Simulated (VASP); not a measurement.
Level of theory: PBEsol GGA, VASP's PBE PAW potentials (set 64) (plane waves; VASP).

VASP input:

POSCAR:
```
CuI
2.9685090
  0.0000000000   0.9999999260   0.9999999260
  0.9999999260   0.0000000000   0.9999999260
  0.9999999260   0.9999999260   0.0000000000
Cu I
1 1
Cartesian
  0.0000000000   0.0000000000   0.0000000000
  0.5084216994   0.4999999630   0.4999999630
```

### KPOINTS
```
Automatic
0
G
8 8 8
0 0 0
```

**INCAR**
```
ENCUT = 480   # plane-wave cut-off (eV)
ISMEAR = 0   # Gaussian
ISIF = 2
GGA = PS
LCHARG = .False.
LREAL = .False.   # projection in real space or not
SYSTEM = CuI
LMAXMIX = 4   # l cut-off of mixed one-centre charges
NELM = 100   # most electronic steps
SIGMA = 0.05   # width (eV)
ALGO = Normal
LASPH = .True.
LWAVE = .False.
PREC = Accurate
EDIFF = 1E-7
```

POTCAR, in this order: Cu I (PBE.64 set). Program: vasp_std.

Unless said otherwise, spin-orbit coupling is left out, though it shifts the bands of the heavy elements here.

Task: Estimate the energy per atom (σ→0), largest force, band gap (on the k-mesh).

Result: 
The energy per atom (σ→0) is -3.159 eV/atom and the band gap (on the k-mesh) comes out as 1.19 eV. The largest force is 0.082 eV/Å.

**OSZICAR**
```
...
DAV:  11    -0.631882761792E+01    0.11281E-03   -0.68662E-04  3508   0.882E-01    0.379E-02
DAV:  12    -0.631884502502E+01   -0.17407E-04   -0.13238E-04  3766   0.926E-02    0.464E-02
DAV:  13    -0.631884567531E+01   -0.65029E-06   -0.17073E-06  3770   0.172E-02    0.292E-02
DAV:  14    -0.631884481866E+01    0.85665E-06   -0.25037E-06  3567   0.413E-02    0.114E-02
DAV:  15    -0.631884443498E+01    0.38369E-06   -0.12668E-06  3881   0.287E-02    0.721E-03
DAV:  16    -0.631884419162E+01    0.24335E-06   -0.28532E-07  2143   0.175E-02    0.230E-03
DAV:  17    -0.631884412800E+01    0.63620E-07   -0.97746E-08  1360   0.103E-02
   1 F= -.63188441E+01 E0= -.63188441E+01  d E =-.361688E-14
```

The compound is CuI in the zinc blende structure. This cell was strained or had an atom moved on purpose.
